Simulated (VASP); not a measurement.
Here is the system:

```
SrTe
1.0
    0.00000     3.36179     3.36179
    3.36179     0.00000     3.36179
    3.36179     3.36179     0.00000
Sr Te
1 1
Direct
  0.00000   0.00000   0.00000
  0.50000   0.50000   0.50000
```

The numbers are results of PBE GGA, VASP's PBE PAW potentials (set 64) (plane waves; VASP 6.6.1), not measurements. Numerical set-up: 480 eV cut-off, 6×6×6 Γ-centred mesh, Gaussian smearing of 0.050 eV, potentials Sr_sv Te.

Energy and stress use the plane-wave basis of the starting cell.

Q: The ions, cell shape and volume at an external pressure of 20.0 GPa are relaxed. Which structure does the run end with?

A: 
```
SrTe
1.0
    0.00000     3.02451     3.02451
    3.02451     0.00000     3.02451
    3.02451     3.02451     0.00000
Sr Te
1 1
Direct
  0.00000   0.00000   0.00000
  0.50000   0.50000   0.50000
```
Space group Fm-3m (225), at a tolerance of 0.03 Å.

Q: How do energy and volume change from the first to the last step?

A: The energy (σ→0) changes by +490.9 meV/atom and the volume by -27.2 %, in 17 ionic steps.

```json
[
 {"step": "1", "E(σ→0) (eV)": "-8.2678", "max force (eV/Å)": "0.000", "pressure (GPa)": "0.01", "volume (Å³)": "75.99"},
 {"step": "2", "E(σ→0) (eV)": "-0.1668", "max force (eV/Å)": "0.000", "pressure (GPa)": "119.08", "volume (Å³)": "34.87"},
 {"step": "3", "E(σ→0) (eV)": "-7.5489", "max force (eV/Å)": "0.000", "pressure (GPa)": "16.08", "volume (Å³)": "57.69"},
 {"step": "4", "E(σ→0) (eV)": "-7.3733", "max force (eV/Å)": "0.000", "pressure (GPa)": "18.68", "volume (Å³)": "56.06"},
 {"step": "5", "E(σ→0) (eV)": "-7.2805", "max force (eV/Å)": "0.000", "pressure (GPa)": "20.08", "volume (Å³)": "55.29"},
 {"step": "6", "E(σ→0) (eV)": "-7.3263", "max force (eV/Å)": "0.000", "pressure (GPa)": "19.39", "volume (Å³)": "55.66"},
 {"step": "7", "E(σ→0) (eV)": "-7.3243", "max force (eV/Å)": "0.000", "pressure (GPa)": "19.42", "volume (Å³)": "55.65"},
 {"step": "8", "E(σ→0) (eV)": "-7.3181", "max force (eV/Å)": "0.000", "pressure (GPa)": "19.51", "volume (Å³)": "55.59"},
 {"step": "9", "E(σ→0) (eV)": "-7.3180", "max force (eV/Å)": "0.000", "pressure (GPa)": "19.51", "volume (Å³)": "55.59"},
 {"step": "10", "E(σ→0) (eV)": "-7.3177", "max force (eV/Å)": "0.000", "pressure (GPa)": "19.52", "volume (Å³)": "55.59"},
 {"step": "11", "E(σ→0) (eV)": "-7.3172", "max force (eV/Å)": "0.000", "pressure (GPa)": "19.53", "volume (Å³)": "55.59"},
 {"step": "12", "E(σ→0) (eV)": "-7.3161", "max force (eV/Å)": "0.000", "pressure (GPa)": "19.55", "volume (Å³)": "55.58"},
 {"step": "13", "E(σ→0) (eV)": "-7.3138", "max force (eV/Å)": "0.000", "pressure (GPa)": "19.58", "volume (Å³)": "55.56"},
 {"step": "14", "E(σ→0) (eV)": "-7.3093", "max force (eV/Å)": "0.000", "pressure (GPa)": "19.65", "volume (Å³)": "55.52"},
 {"step": "15", "E(σ→0) (eV)": "-7.3003", "max force (eV/Å)": "0.000", "pressure (GPa)": "19.78", "volume (Å³)": "55.45"},
 {"step": "16", "E(σ→0) (eV)": "-7.2822", "max force (eV/Å)": "0.000", "pressure (GPa)": "20.06", "volume (Å³)": "55.30"},
 {"step": "17", "E(σ→0) (eV)": "-7.2860", "max force (eV/Å)": "0.000", "pressure (GPa)": "20.00", "volume (Å³)": "55.33"}
]
```

The compound is SrTe in the rock salt structure. This run relaxes it under an external pressure of 20 GPa. Symmetry was kept, so distortions that lower it aren't found. At this pressure SrTe is known to take the CsCl structure instead, so the relaxed rock salt cell is a metastable phase, not the stable one.
